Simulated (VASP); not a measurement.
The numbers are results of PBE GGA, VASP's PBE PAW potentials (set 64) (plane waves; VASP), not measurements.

Input for VASP

**INCAR**
```
SYSTEM  =  EuO
PREC  =  Accurate; ENCUT  =  600; LREAL  =  .FALSE.
LASPH  =  .TRUE.
EDIFF  =  1E-7; NELM  =  100; ALGO  =  Normal
LMAXMIX  =  6
ISMEAR  =  0; SIGMA  =  0.05
GGA  =  PE
IBRION  =  2; NSW  =  30; ISIF  =  2
EDIFFG  =  -0.01
LWAVE  =  .FALSE.; LCHARG  =  .FALSE.
```

KPOINTS:
```
Automatic mesh
0
gamma
8 8 8
```

**POSCAR**
```
EuO
1
    0.0000000000     2.4888842370     2.3893288675
    2.4888842370     0.0000000000     2.3893288675
    2.4888842370     2.4888842370     0.0000000000
Eu O
1 1
Direct
  0.0000000000   0.0000000000   0.0000000000
  0.5000000000   0.5000000000   0.5000000000
```

POTCAR, in this order: Eu_2 O (PBE.64 set). Program: vasp_std.

Output

**OSZICAR**
```
       N       E                     dE             d eps       ncg     rms          rms(c)
DAV:   1     0.104995059787E+03    0.10500E+03   -0.67303E+03  1322   0.136E+03
DAV:   2    -0.420371062783E+01   -0.10920E+03   -0.10286E+03  1889   0.345E+02
DAV:   3    -0.149739144956E+02   -0.10770E+02   -0.10389E+02  2050   0.109E+02
DAV:   4    -0.151366530139E+02   -0.16274E+00   -0.16246E+00  2084   0.124E+01
DAV:   5    -0.151373885648E+02   -0.73555E-03   -0.73534E-03  1890   0.658E-01    0.183E+01
DAV:   6    -0.132467364717E+02    0.18907E+01   -0.12850E+01  2066   0.308E+01    0.182E+01
DAV:   7    -0.131676417959E+02    0.79095E-01   -0.49487E-01  1992   0.692E+00    0.109E+01
DAV:   8    -0.131787516430E+02   -0.11110E-01   -0.81046E-02  2049   0.378E+00    0.464E-01
DAV:   9    -0.131786006841E+02    0.15096E-03   -0.30381E-03  1801   0.523E-01    0.139E-01
DAV:  10    -0.131789778406E+02   -0.37716E-03   -0.64286E-04  1830   0.289E-01    0.656E-02
DAV:  11    -0.131789825385E+02   -0.46979E-05   -0.23469E-05  2095   0.653E-02    0.193E-02
DAV:  12    -0.131789858740E+02   -0.33354E-05   -0.97489E-06  1433   0.309E-02    0.153E-03
DAV:  13    -0.131789859924E+02   -0.11841E-06   -0.44004E-07  1940   0.729E-03    0.137E-03
DAV:  14    -0.131789860709E+02   -0.78575E-07   -0.53720E-08   877   0.238E-03
   1 F= -.13178986E+02 E0= -.13178986E+02  d E =-.131790E+02
```

OUTCAR:
```
------------------------ aborting loop because EDIFF is reached ----------------------------------------
  FORCE on cell =-STRESS in cart. coord.  units (eV):
  Direction    XX          YY          ZZ          XY          YZ          ZX
  --------------------------------------------------------------------------------------
  Total        0.3741028      0.3741028      2.2690053      0.0000000     -0.0000000     -0.0000000
  in kB       20.2481899     20.2481899    122.8091609      0.0000000     -0.0000000     -0.0000000
  external PRESSURE =      54.4351802 kB  Pullay stress =       0.0000000 kB
  volume of cell :       29.60
      direct lattice vectors                 reciprocal lattice vectors
     0.000000000  2.488884237  2.389328868    -0.200893233  0.200893233  0.209263784
     2.488884237  0.000000000  2.389328868     0.200893233 -0.200893233  0.209263784
     2.488884237  2.488884237  0.000000000     0.200893233  0.200893233 -0.209263784
  FREE ENERGIE OF THE ION-ELECTRON SYSTEM (eV)
  ---------------------------------------------------
  free  energy   TOTEN  =       -13.1789860709 eV

  energy  without entropy=      -13.1789860709  energy(sigma->0) =      -13.17898607

 reached required accuracy - stopping structural energy minimisation
```
(Selected blocks of OUTCAR.)

File OUTCAR:
```
 val. band max:        2.0151589726   @ k =   0.5000   0.0000   0.5000

 cond. band min:       4.2996267142   @ k =   0.5000   0.5000   0.0000


 Fermi energy:         2.2562499180

 k-point     1 :       0.0000    0.0000    0.0000
  band No.  band energies     occupation
      1     -13.7197      2.00000
      2     -12.4184      2.00000
      3     -12.4172      2.00000
      4     -12.4172      2.00000
      5       1.6055      2.00000
      6       1.6055      2.00000
      7       1.8806      2.00000
      8       6.4647      0.00000
      9       7.7202      0.00000
     10       7.7202      0.00000
     11       8.0903      0.00000

 k-point     2 :       0.1250    0.0000    0.0000
  band No.  band energies     occupation
      1     -14.2852      2.00000
      2     -12.4450      2.00000
      3     -12.4298      2.00000
      4     -11.9212      2.00000
      5       1.1269      2.00000
      6       1.3312      2.00000
      7       1.5165      2.00000
      8       7.2741      0.00000
      9       7.6921      0.00000
     10       8.1182      0.00000
     11       8.3466      0.00000

 k-point     3 :       0.2500    0.0000    0.0000
  band No.  band energies     occupation
      1     -15.1148      2.00000
      2     -12.5108      2.00000
      3     -12.4580      2.00000
      4     -11.2559      2.00000
      5       0.1585      2.00000
      6       0.7598      2.00000
      7       0.8473      2.00000
      8       7.7813      0.00000
      9       9.0596      0.00000
     10       9.1992      0.00000
     11       9.3162      0.00000

 k-point     4 :       0.3750    0.0000    0.0000
  band No.  band energies     occupation
      1     -15.7196      2.00000
      2     -12.5749      2.00000
      3     -12.4853      2.00000
      4     -10.8115      2.00000
      5      -0.6345      2.00000
      6       0.2765      2.00000
      7       0.2959      2.00000
      8       8.2797      0.00000
      9      10.5306      0.00000
...
```

The 4f electrons are frozen in the core of the lanthanide potential, so 4f levels, which can set the real gap, and their magnetism are missing.

The compound is EuO in the rock salt structure. This cell was strained or had an atom moved on purpose.
